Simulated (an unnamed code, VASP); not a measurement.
# WS2 (armchair WS2 ribbon N=6 bare edges) in two plane-wave programs, part 3 of 3

One calculation is typed for both programs; each brings its own data sets. How far apart do they land? Of the first pair: The structure shown is the start of the unnamed-code relaxation below; VASP solves that cell, so the two are compared at the walk's first step.

VASP 6.6.1 and the unnamed code.

So far. Step 4 (Comparison): The forces differ by 33 meV/Å r.m.s., which is 4.4 % of the r.m.s. force of 0.746 eV/Å (both taken over all components). Moments aren't recorded for both runs of this pair, so they may hold unlike magnetic states. Step 6 (unnamed code: relaxation, PBE): This is the run of step 2 again, met here at its other cell.

### Step 7. VASP: single point, PBE, cell relaxed in part, pair 2

Level of this step: PBE, zero-moment start; plane waves and PAW (W, S) (VASP).

The same cell, functional, mesh and smearing now go to VASP, with its own data sets.

The input, INCAR:

```
SYSTEM = WS2
PREC = Accurate
ENCUT = 600
EDIFF = 1E-06
NELM = 200
ISMEAR = -1
SIGMA = 0.05
LREAL = .FALSE.
ALGO = Normal
GGA = PE
NBANDS = 81
ISPIN = 2
MAGMOM = -0 0 0 0 0 -0 0 0 -0 -0 -0 -0 -0 -0 -0 -0 0 0
LASPH = .TRUE.
LMAXMIX = 4
LORBIT = 11
LWAVE = .FALSE.
LCHARG = .FALSE.
ISIF = 2
GGA_COMPAT = .FALSE.
KPAR = 4
```

The input, POSCAR:

```
WS2
1.0
   14.9500000000      0.0000000000      0.0000000000
    0.0000000000     10.1400000000      0.0000000000
    0.0000000000      0.0000000000      5.4554994953
W S
6 12
Direct
    0.2512444346      0.5000000000      0.0299150772
    0.4460702961      0.5000000000      0.9932264413
    0.6673202293      0.5000000000      0.0115259638
    0.3326797707      0.5000000000      0.5115259638
    0.5539297039      0.5000000000      0.4932264413
    0.7487555654      0.5000000000      0.5299150772
    0.2258285485      0.6567454112      0.3227727360
    0.2258285485      0.3432545888      0.3227727360
    0.4432959793      0.6517288075      0.3348425185
    0.4432959793      0.3482711925      0.3348425185
    0.6575428580      0.6619004796      0.3250510034
    0.6575428580      0.3380995204      0.3250510034
    0.3424571420      0.6619004796      0.8250510034
    0.3424571420      0.3380995204      0.8250510034
    0.5567040207      0.6517288075      0.8348425185
    0.5567040207      0.3482711925      0.8348425185
    0.7741714515      0.6567454112      0.8227727360
    0.7741714515      0.3432545888      0.8227727360
```

The input, KPOINTS:

```
Automatic mesh
0
Gamma
1 1 15
0 0 0
```

PAW data sets: W and S (PBE family, release 64).

On the command line:

```
$ mpirun -np 4 vasp_std
```

The program printed:

```text
[banner, memory and clock lines left out]
running    4 mpi-ranks, on    1 nodes
[...]
[... a notice as in an earlier step ...]

 LDA part: xc-table for (Slater+PW92), standard interpolation
 POSCAR, INCAR and KPOINTS ok, starting setup
[...]
entering main loop
       N       E                     dE             d eps       ncg     rms          rms(c)
DAV:   1     0.757032539782E+03    0.75703E+03   -0.42306E+04  2592   0.117E+03
DAV:   2    -0.323591241074E+02   -0.78939E+03   -0.74165E+03  3766   0.224E+02
DAV:   3    -0.141854667218E+03   -0.10950E+03   -0.10786E+03  3168   0.873E+01
DAV:   4    -0.145364298446E+03   -0.35096E+01   -0.34816E+01  3456   0.176E+01
[...]
DAV:  23    -0.133968350533E+03   -0.41847E-05   -0.43086E-07  2326   0.125E-03    0.180E-03
DAV:  24    -0.133968352470E+03   -0.19369E-05   -0.45294E-07  2286   0.122E-03    0.143E-03
DAV:  25    -0.133968352508E+03   -0.37505E-07   -0.60736E-08  1904   0.685E-04
   1 F= -.13396835E+03 E0= -.13396415E+03  d E =-.840178E-02  mag=    -0.0000
```

From OUTCAR (step 7):

```text
  Total       -1.3722296     -0.7888275     -1.4276621      0.0000000      0.0000000      0.0000000
  in kB       -2.6584206     -1.5281956     -2.7658099      0.0000000      0.0000000      0.0000000
  external PRESSURE =      -2.3174754 kB  Pullay stress =       0.0000000 kB

 POSITION                                       TOTAL-FORCE (eV/Angst)
 -----------------------------------------------------------------------------------
      3.75610      5.07000      0.16320         0.102167      0.000000      0.023002
      6.66875      5.07000      5.41855        -0.032674      0.000000     -0.005574
      9.97644      5.07000      0.06288        -0.013072      0.000000     -0.013785
      4.97356      5.07000      2.79063         0.013072      0.000000     -0.013785
      8.28125      5.07000      2.69080         0.032674      0.000000     -0.005574
     11.19390      5.07000      2.89095        -0.102167      0.000000      0.023002
      3.37614      6.65940      1.76089         0.028483     -0.034050     -0.005724
      3.37614      3.48060      1.76089         0.028483      0.034050     -0.005724
      6.62727      6.60853      1.82673        -0.007311     -0.063222      0.000524
      6.62727      3.53147      1.82673        -0.007311      0.063222      0.000524
      9.83027      6.71167      1.77332        -0.006382     -0.053651      0.003378
      9.83027      3.42833      1.77332        -0.006382      0.053651      0.003378
      5.11973      6.71167      4.50107         0.006382     -0.053651      0.003378
      5.11973      3.42833      4.50107         0.006382      0.053651      0.003378
[...]
-----------------------------------------------------------------------------------
    total drift:                                0.000000      0.000000      0.000699

  FREE ENERGIE OF THE ION-ELECTRON SYSTEM (eV)
  ---------------------------------------------------
  free  energy   TOTEN  =      -133.9683525079 eV

  energy  without entropy=     -133.9599507310  energy(sigma->0) =     -133.96415162

 magnetization (x)
# of ion       s       p       d       tot
------------------------------------------
    1       -0.000   0.000   0.000   0.000
    2        0.000   0.000   0.000   0.000
    3        0.000   0.000   0.000   0.000
    4        0.000   0.000   0.000   0.000
    5        0.000   0.000   0.000   0.000
    6       -0.000   0.000   0.000   0.000
    7       -0.000  -0.000   0.000  -0.000
    8       -0.000  -0.000   0.000  -0.000
    9        0.000   0.000   0.000   0.000
   10        0.000   0.000   0.000   0.000
   11       -0.000  -0.000   0.000  -0.000
   12       -0.000  -0.000   0.000  -0.000
   13       -0.000  -0.000   0.000  -0.000
[...]
--------------------------------------------------
tot         -0.000  -0.000   0.000   0.000

[... 1 part as in an earlier step ...]

[... 2 further parts left out ...]
[key lines of the parts left out:]
E-fermi :  -0.7264
```

### Step 8. Differences

What differs besides the data sets and the points named for the pairs above, as far as they apply: the data sets hold 156 valence electrons in the unnamed code (on its default PAW (the set named soft_2) files) and 108 in VASP; the cutoff is 420 eV in the unnamed code and 600 eV in VASP; the unnamed code's pressure holds a Pulay correction, VASP's none. Total energies have different zeros and are not compared.

Both answers:

| quantity | unnamed code | VASP | difference |
| --- | --- | --- | --- |
| pressure (GPa) | 0.01 | -0.23 | +0.24 |

Forces on 7 of the 18 atoms, those with the largest forces and the largest differences (eV/Å; atoms numbered as in POSCAR):

| atom | unnamed code x, y, z | VASP x, y, z |
| --- | --- | --- |
| W1 | 0.001, 0.000, 0.003 | 0.102, 0.000, 0.023 |
| W6 | -0.001, 0.000, 0.003 | -0.102, 0.000, 0.023 |
| S9 | 0.001, 0.003, 0.002 | -0.007, -0.063, 0.001 |
| S10 | 0.001, -0.003, 0.002 | -0.007, 0.063, 0.001 |
| S11 | -0.003, -0.001, 0.000 | -0.006, -0.054, 0.003 |
| S15 | -0.001, 0.003, 0.002 | 0.007, -0.063, 0.001 |
| S16 | -0.001, -0.003, 0.002 | 0.007, 0.063, 0.001 |

The forces differ by 33 meV/Å r.m.s., where the r.m.s. force is 0.002 eV/Å in the unnamed code and 0.034 eV/Å in VASP: the atoms lie near their places of rest in the unnamed code, so a percentage would say little (all taken over all components).

### Step 9. Results

| Property | Result |
| --- | --- |
| r.m.s. force difference (single point, PBE, start cell, pair 1) | 4.4 % of the r.m.s. force |
| r.m.s. force difference (single point, PBE, cell relaxed in part, pair 2) | 33 meV/Å |

**Reading.** The r.m.s. force difference is 33 meV/Å (single point, PBE, cell relaxed in part, pair 2), beyond the 12 meV/Å picked in this series as the mark of a large difference. The data sets hold unlike numbers of valence electrons (156 in the unnamed code and 108 in VASP), so part of the differences may come from the potentials. Single point, PBE, start cell, pair 1, VASP with the data sets W_sv and S and a cutoff of 400 eV: r.m.s. force difference goes from 33 to 3.0 meV/Å. What causes the difference of the single point, PBE, cell relaxed in part, pair 2 pair stays open here. Such differences can come from data sets, numerical settings and the points named under the comparisons, not from the functional's error against experiment.

[Lines on the potential files, build, host, timing and source positions are cut from VASP's logs without a mark.]

[Logs are printed without paths, hosts, clocks, repeated set-up lines and the standing remarks that a program may print on its own settings, such as how far it seeks lower states.]

[Hosts, paths, dates, database ids (printed as entryN), source tags and the programs' standing remarks are cut or masked in the printed files.]

[VASP runs that did not converge can be left out without a line of their own.]
